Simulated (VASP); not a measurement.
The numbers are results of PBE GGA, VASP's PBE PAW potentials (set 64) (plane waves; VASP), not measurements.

VASP ran on this input.

**INCAR**
```
SYSTEM = EuS
PREC = Accurate
ENCUT = 400
EDIFF = 1E-6
NELM = 100
ALGO = Normal
LREAL = .FALSE.
LASPH = .TRUE.
ISMEAR = 0
SIGMA = 0.05
GGA = PE
LMAXMIX = 6
LWAVE = .FALSE.
LCHARG = .FALSE.
ISIF = 2
```

File POSCAR:
```
EuS
1
    0.0000000000     3.0466640000     2.9839220000
    2.9650210000     0.0000000000     2.9839220000
    2.9650210000     3.0466640000     0.0000000000
Eu S
1 1
Direct
  0.0000000000   0.0000000000   0.0000000000
  0.4839720000   0.5160280000   0.5160280000
```

File KPOINTS:
```
kpoints
0
Gamma
 7 7 7
0 0 0
```

POTCAR, in this order: Eu_2 S (PBE.64 set). Program: vasp_std.

Output of the run:

### OUTCAR
```
 ion  position               nearest neighbor table
   1  0.000  0.000  0.000-   2 2.87   2 2.99   2 2.99   2 3.05   2 3.05   2 3.06
   2  0.484  0.516  0.516-   1 2.87   1 2.99   1 2.99   1 3.05   1 3.05   1 3.06
  LATTYP: Found a face centered orthorhombic cell.
 ALAT       =     5.9300420000
 B/A-ratio  =     1.0063746597
 C/A-ratio  =     1.0275353868
 Subroutine PRICEL returns:
 Original cell was already a primitive cell.
 Subroutine GETGRP returns: Found  4 space group operations
The static configuration has the point symmetry C_2v.
The dynamic configuration has the point symmetry C_2v.
 Subroutine INISYM returns: Found  4 space group operations
 Subroutine IBZKPT returns following result:
 Found     64 irreducible k-points:

 Following reciprocal coordinates:
            Coordinates               Weight
  0.000000  0.000000  0.000000      1.000000
  0.142857  0.000000  0.000000      8.000000
  0.285714  0.000000  0.000000      8.000000
  0.428571  0.000000  0.000000      8.000000
  0.142857  0.142857  0.000000      2.000000
  0.285714  0.142857 -0.000000      8.000000
  0.428571  0.142857  0.000000      8.000000
...
```

OSZICAR:
```
       N       E                     dE             d eps       ncg     rms          rms(c)
DAV:   1     0.620607330592E+02    0.62061E+02   -0.51916E+03  1480   0.910E+02
DAV:   2    -0.486421551491E+01   -0.66925E+02   -0.62769E+02  2180   0.266E+02
DAV:   3    -0.108005233363E+02   -0.59363E+01   -0.58094E+01  2356   0.608E+01
DAV:   4    -0.108947418560E+02   -0.94219E-01   -0.94012E-01  2216   0.648E+00
DAV:   5    -0.108967152097E+02   -0.19734E-02   -0.19726E-02  2268   0.951E-01    0.121E+01
DAV:   6    -0.105683370964E+02    0.32838E+00   -0.99122E-01  2248   0.573E+00    0.861E+00
DAV:   7    -0.105810489503E+02   -0.12712E-01   -0.16776E-01  2384   0.268E+00    0.330E+00
DAV:   8    -0.105864507013E+02   -0.54018E-02   -0.20547E-02  2030   0.100E+00    0.177E-01
DAV:   9    -0.105868784199E+02   -0.42772E-03   -0.97907E-04  1971   0.266E-01    0.134E-01
DAV:  10    -0.105872421822E+02   -0.36376E-03   -0.55190E-04  1930   0.167E-01    0.740E-02
DAV:  11    -0.105872332067E+02    0.89755E-05   -0.11619E-04  2325   0.675E-02    0.251E-02
DAV:  12    -0.105872335114E+02   -0.30468E-06   -0.47071E-06  2180   0.177E-02
   1 F= -.10587234E+02 E0= -.10587234E+02  d E =-.158186E-10
```

OUTCAR:
```
------------------------ aborting loop because EDIFF is reached ----------------------------------------
  FORCE on cell =-STRESS in cart. coord.  units (eV):
  Direction    XX          YY          ZZ          XY          YZ          ZX
  --------------------------------------------------------------------------------------
  Total       -0.4965284     -1.4636429     -0.9017753      0.0000000      0.0000000      0.0000000
  in kB      -14.7565525    -43.4986631    -26.8002667      0.0000000      0.0000000      0.0000000
  external PRESSURE =     -28.3518274 kB  Pullay stress =       0.0000000 kB
  volume of cell :       53.91
      direct lattice vectors                 reciprocal lattice vectors
     0.000000000  3.046664000  2.983922000    -0.168632870  0.164113929  0.167564702
     2.965021000  0.000000000  2.983922000     0.168632870 -0.164113929  0.167564702
     2.965021000  3.046664000  0.000000000     0.168632870  0.164113929 -0.167564702
  FREE ENERGIE OF THE ION-ELECTRON SYSTEM (eV)
  ---------------------------------------------------
  free  energy   TOTEN  =       -10.5872335114 eV

  energy  without entropy=      -10.5872335114  energy(sigma->0) =      -10.58723351
```
(Selected blocks of OUTCAR.)

The 4f electrons are frozen in the core of the lanthanide potential, so 4f levels, which can set the real gap, and their magnetism are missing.

The compound is EuS in the rock salt structure. The cell was not relaxed at this level, atoms are displaced from their ideal sites.
